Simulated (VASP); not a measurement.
Level of theory: LDA (Ceperley-Alder, Perdew-Zunger), VASP's LDA PAW potentials (set 64) (plane waves; VASP).

VASP input:

**POSCAR**
```
TlCl
1
    3.6581998536     0.0000000000     0.0000000000
    0.0000000000     3.6581998536     0.0000000000
    0.0000000000     0.0000000000     3.6581998536
Tl Cl
1 1
Direct
  0.0000000000   0.0000000000   0.0000000000
  0.5000000000   0.5000000000   0.5000000000
```

**KPOINTS**
```
Automatic mesh
0
G
7 7 7
0 0 0
```

INCAR:
```
SYSTEM=TlCl
PREC=Accurate; ENCUT=520; LREAL=F
LASPH=T
EDIFF=1E-7; NELM=100; ALGO=Normal
LMAXMIX=4
ISMEAR=0; SIGMA=0.05
ISIF=2
LWAVE=F; LCHARG=F
```

POTCAR, in this order: Tl_d Cl (LDA.64 set). Program: vasp_std.

The resulting files:

### OSZICAR
```
       N       E                     dE             d eps       ncg     rms          rms(c)
DAV:   1     0.985496256856E+02    0.98550E+02   -0.10389E+04   568   0.129E+03
DAV:   2    -0.359361161277E+01   -0.10214E+03   -0.99841E+02   698   0.268E+02
DAV:   3    -0.725301022829E+01   -0.36594E+01   -0.36535E+01   638   0.456E+01
DAV:   4    -0.727736335770E+01   -0.24353E-01   -0.24352E-01   656   0.449E+00
DAV:   5    -0.727767739813E+01   -0.31404E-03   -0.31404E-03   650   0.498E-01    0.436E+00
DAV:   6    -0.702308785807E+01    0.25459E+00   -0.53766E-01   602   0.484E+00    0.283E+00
DAV:   7    -0.700459843243E+01    0.18489E-01   -0.87961E-02   614   0.176E+00    0.148E+00
DAV:   8    -0.700120757145E+01    0.33909E-02   -0.12380E-02   614   0.891E-01    0.175E-01
DAV:   9    -0.700096262416E+01    0.24495E-03   -0.87412E-04   650   0.213E-01    0.625E-02
DAV:  10    -0.700098215649E+01   -0.19532E-04   -0.17411E-04   578   0.881E-02    0.195E-02
DAV:  11    -0.700097818748E+01    0.39690E-05   -0.15661E-05   608   0.328E-02    0.122E-02
DAV:  12    -0.700097805058E+01    0.13689E-06   -0.22294E-06   602   0.114E-02    0.478E-03
DAV:  13    -0.700097804821E+01    0.23738E-08   -0.11077E-07   340   0.305E-03
   1 F= -.70009780E+01 E0= -.70009780E+01  d E =-.740740E-12
```

File OUTCAR:
```
------------------------ aborting loop because EDIFF is reached ----------------------------------------
  FORCE on cell =-STRESS in cart. coord.  units (eV):
  Direction    XX          YY          ZZ          XY          YZ          ZX
  --------------------------------------------------------------------------------------
  Total        0.3622049      0.3622049      0.3622049      0.0000000      0.0000000      0.0000000
  in kB       11.8539362     11.8539362     11.8539362      0.0000000      0.0000000      0.0000000
  external PRESSURE =      11.8539362 kB  Pullay stress =       0.0000000 kB
  volume of cell :       48.96
      direct lattice vectors                 reciprocal lattice vectors
     3.658199854  0.000000000  0.000000000     0.273358493  0.000000000  0.000000000
     0.000000000  3.658199854  0.000000000     0.000000000  0.273358493  0.000000000
     0.000000000  0.000000000  3.658199854     0.000000000  0.000000000  0.273358493
  FREE ENERGIE OF THE ION-ELECTRON SYSTEM (eV)
  ---------------------------------------------------
  free  energy   TOTEN  =        -7.0009780482 eV

  energy  without entropy=       -7.0009780482  energy(sigma->0) =       -7.00097805
```
(Selected blocks of OUTCAR.)

The compound is TlCl in the CsCl type structure. This cell is one point of a volume scan, at 0.97 of the reference volume.
